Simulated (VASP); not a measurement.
A convergence study with VASP on HfC (space group no. 225 when undisturbed): a few settings are varied, all else stays as given below, so the limit is that of these other settings. One atom is moved off its site, so that forces are finite.

```
CELL_PARAMETERS angstrom
      0.00000     2.33160     2.33160
      2.33160     0.00000     2.33160
      2.33160     2.33160     0.00000
ATOMIC_POSITIONS crystal
  Hf 0.01072 0.01072 0.98928
  C  0.50000 0.50000 0.50000
```

Computed with LDA (Ceperley-Alder, Perdew-Zunger), VASP's LDA PAW potentials (set 64) (plane waves; VASP 6.6.1). The last row used: 400 eV cut-off, 18×18×18 Γ-centred mesh, tetrahedra with Blöchl corrections, potentials Hf_pv C.

```json
[
 {"setting": "5×5×5 mesh", "E (eV/atom)": "-11.3859", "pressure (GPa)": "-13.68", "largest force (eV/Å)": "0.062", "irreducible k-points": "18"},
 {"setting": "6×6×6 mesh", "E (eV/atom)": "-11.4039", "pressure (GPa)": "-14.02", "largest force (eV/Å)": "0.137", "irreducible k-points": "30"},
 {"setting": "8×8×8 mesh", "E (eV/atom)": "-11.4124", "pressure (GPa)": "-14.11", "largest force (eV/Å)": "0.249", "irreducible k-points": "59"},
 {"setting": "10×10×10 mesh", "E (eV/atom)": "-11.4147", "pressure (GPa)": "-14.08", "largest force (eV/Å)": "0.285", "irreducible k-points": "102"},
 {"setting": "12×12×12 mesh", "E (eV/atom)": "-11.4161", "pressure (GPa)": "-14.10", "largest force (eV/Å)": "0.303", "irreducible k-points": "163"},
 {"setting": "15×15×15 mesh", "E (eV/atom)": "-11.4162", "pressure (GPa)": "-14.09", "largest force (eV/Å)": "0.318", "irreducible k-points": "288"},
 {"setting": "18×18×18 mesh", "E (eV/atom)": "-11.4161", "pressure (GPa)": "-14.10", "largest force (eV/Å)": "0.324", "irreducible k-points": "480"}
]
```

Left out are rungs that failed or repeat a setting and relaxations that didn't move; long series are thinned to 24 rows.

The structure is a typed HfC crystal (space group no. 225). The cell was not relaxed at this level, it is distorted from the ideal structure.
